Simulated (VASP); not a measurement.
Level of theory: r2SCAN meta-GGA, VASP's PBE PAW potentials (set 64) (plane waves; VASP 6.6.1).

A VASP calculation is set up with these files.

KPOINTS:
```
Automatic mesh
0
Gamma
7 7 7
0 0 0
```

**POSCAR**
```
PrMg3
1
    0.0000000000     3.6840201641     3.6840201641
    3.6840201641     0.0000000000     3.6840201641
    3.6840201641     3.6840201641    -0.0000000000
Pr Mg
1 3
Direct
  1.0000000000   1.0000000000   1.0000000000
  0.5000000000   0.5000000000   0.5000000000
  0.7500000000   0.7500000000   0.7500000000
  0.2500000000   0.2500000000   0.2500000000
```

**INCAR**
```
# general
SYSTEM =PrMg3
PREC   =Accurate
ENCUT  =400
LREAL  =.FALSE.
LASPH  =.TRUE.

# electronic loop
EDIFF  =1E-6
NELM   =100
ALGO   =Normal
LMAXMIX=6
LMIXTAU=.TRUE.

# smearing
ISMEAR =1
SIGMA  =0.1

# functional
METAGGA=R2SCAN

# ions
IBRION =2
NSW    =60
ISIF   =3
EDIFFG =-0.02

# output
LWAVE  =.FALSE.
LCHARG =.FALSE.
```

POTCAR, in this order: Pr_3 Mg (PBE.64 set). Program: vasp_std.

Output

### OSZICAR
```
       N       E                     dE             d eps       ncg     rms          rms(c)
DAV:   1     0.354287911728E+02    0.35429E+02   -0.59594E+03   480   0.962E+02
DAV:   2    -0.428659428380E+02   -0.78295E+02   -0.76387E+02   568   0.204E+02
DAV:   3    -0.463748999630E+02   -0.35090E+01   -0.34505E+01   768   0.372E+01
DAV:   4    -0.465167171708E+02   -0.14182E+00   -0.14078E+00   616   0.764E+00
DAV:   5    -0.465233240368E+02   -0.66069E-02   -0.66047E-02   732   0.131E+00    0.387E+00
DAV:   6    -0.424676585721E+02    0.40557E+01   -0.22223E+00   740   0.897E+00    0.305E+00
DAV:   7    -0.422465899751E+02    0.22107E+00   -0.90340E-01   576   0.769E+00    0.187E+00
DAV:   8    -0.427705723443E+02   -0.52398E+00   -0.22114E+00   584   0.672E+00    0.156E+00
DAV:   9    -0.424106221029E+02    0.35995E+00   -0.11975E+00   564   0.676E+00    0.288E-01
DAV:  10    -0.424148651661E+02   -0.42431E-02   -0.10488E-01   616   0.278E+00    0.188E-01
DAV:  11    -0.424226926086E+02   -0.78274E-02   -0.37337E-02   496   0.197E+00    0.159E-01
DAV:  12    -0.424238668931E+02   -0.11743E-02   -0.41585E-03   520   0.749E-01    0.108E-01
DAV:  13    -0.424251483382E+02   -0.12814E-02   -0.12861E-03   548   0.389E-01    0.757E-02
DAV:  14    -0.424240429492E+02    0.11054E-02   -0.16220E-03   576   0.397E-01    0.410E-02
DAV:  15    -0.424241231783E+02   -0.80229E-04   -0.21623E-04   576   0.151E-01    0.209E-02
DAV:  16    -0.424241512907E+02   -0.28112E-04   -0.92928E-06   596   0.300E-02    0.206E-02
DAV:  17    -0.424242833058E+02   -0.13202E-03   -0.16208E-04   496   0.121E-01    0.139E-02
DAV:  18    -0.424242787041E+02    0.46017E-05   -0.11009E-05   636   0.267E-02    0.650E-03
DAV:  19    -0.424242771087E+02    0.15955E-05   -0.17366E-05   668   0.325E-02    0.243E-03
DAV:  20    -0.424242783903E+02   -0.12816E-05   -0.10787E-06   304   0.978E-03    0.189E-03
DAV:  21    -0.424242780698E+02    0.32051E-06   -0.93432E-07   316   0.689E-03
   1 F= -.42424278E+02 E0= -.42424199E+02  d E =-.424243E+02
       N       E                     dE             d eps       ncg     rms          rms(c)
DAV:   1    -0.424558207304E+02   -0.31542E-01   -0.97860E-01   484   0.932E+00    0.754E-01
DAV:   2    -0.424380009678E+02    0.17820E-01   -0.11081E-01   624   0.272E+00    0.535E-01
DAV:   3    -0.424300832367E+02    0.79177E-02   -0.65211E-02   708   0.177E+00    0.164E-01
DAV:   4    -0.424299800807E+02    0.10316E-03   -0.40889E-03   564   0.683E-01    0.707E-02
DAV:   5    -0.424282186610E+02    0.17614E-02   -0.47809E-03   708   0.623E-01    0.255E-02
DAV:   6    -0.424305577302E+02   -0.23391E-02   -0.22279E-03   612   0.487E-01    0.371E-02
DAV:   7    -0.424305699064E+02   -0.12176E-04   -0.35692E-04   644   0.133E-01    0.320E-02
DAV:   8    -0.424306040816E+02   -0.34175E-04   -0.31367E-04   600   0.126E-01    0.107E-02
DAV:   9    -0.424306403756E+02   -0.36294E-04   -0.31901E-05   556   0.547E-02    0.173E-03
DAV:  10    -0.424306400121E+02    0.36353E-06   -0.56893E-06   680   0.231E-02
   2 F= -.42430640E+02 E0= -.42430552E+02  d E =-.636194E-02
```

### OUTCAR
```
------------------------ aborting loop because EDIFF is reached ----------------------------------------
  FORCE on cell =-STRESS in cart. coord.  units (eV):
  Direction    XX          YY          ZZ          XY          YZ          ZX
  --------------------------------------------------------------------------------------
  Total        0.0321855      0.0321855      0.0321855      0.0000000      0.0000000      0.0000000
  in kB        0.5049070      0.5049070      0.5049070      0.0000000      0.0000000      0.0000000
  external PRESSURE =       0.5049070 kB  Pullay stress =       0.0000000 kB
  volume of cell :      102.13
      direct lattice vectors                 reciprocal lattice vectors
     0.000000000  3.710022658  3.710022658    -0.134770066  0.134770066  0.134770066
     3.710022658  0.000000000  3.710022658     0.134770066 -0.134770066  0.134770066
     3.710022658  3.710022658 -0.000000000     0.134770066  0.134770066 -0.134770066
 POSITION                                       TOTAL-FORCE (eV/Angst)
 -----------------------------------------------------------------------------------
      7.42005      3.71002      3.71002         0.000000      0.000000      0.000000
      3.71002      3.71002      3.71002         0.000000      0.000000      0.000000
      5.56503      5.56503      5.56503         0.000000      0.000000      0.000000
      1.85501      1.85501      1.85501        -0.000000     -0.000000     -0.000000
 -----------------------------------------------------------------------------------
    total drift:                               -0.000000      0.000000      0.000000
  FREE ENERGIE OF THE ION-ELECTRON SYSTEM (eV)
  ---------------------------------------------------
  free  energy   TOTEN  =       -42.4306400121 eV

  energy  without entropy=      -42.4303773114  energy(sigma->0) =      -42.43055245

 reached required accuracy - stopping structural energy minimisation
```
(Selected blocks of OUTCAR.)

### CONTCAR
```
PrMg3
   1.00000000000000
     0.0000000000000000    3.7100226581130875    3.7100226581130875
     3.7100226581130875    0.0000000000000000    3.7100226581130875
     3.7100226581130875    3.7100226581130875   -0.0000000000000000
  Pr              Mg
     1     3
Direct
     0.0000000000000000    1.0000000000000000    1.0000000000000000
     0.5000000000000000    0.5000000000000000    0.5000000000000000
     0.7500000000000000    0.7500000000000000    0.7500000000000000
     0.2500000000000000    0.2500000000000000    0.2500000000000000
```

The 4f electrons are frozen in the core of the lanthanide potential, so the 4f levels and their magnetism are missing from this metal. Energy and stress use the plane-wave basis of the starting cell.

The structure comes from a computed database's PrMg3 entry (Fm-3m); how it stands against other phases isn't given here. This run relaxes it. Symmetry was kept, so distortions that lower it aren't found. The start is the result of an earlier pass. The electron count is odd and the run is not spin-polarised, which forces a metal.
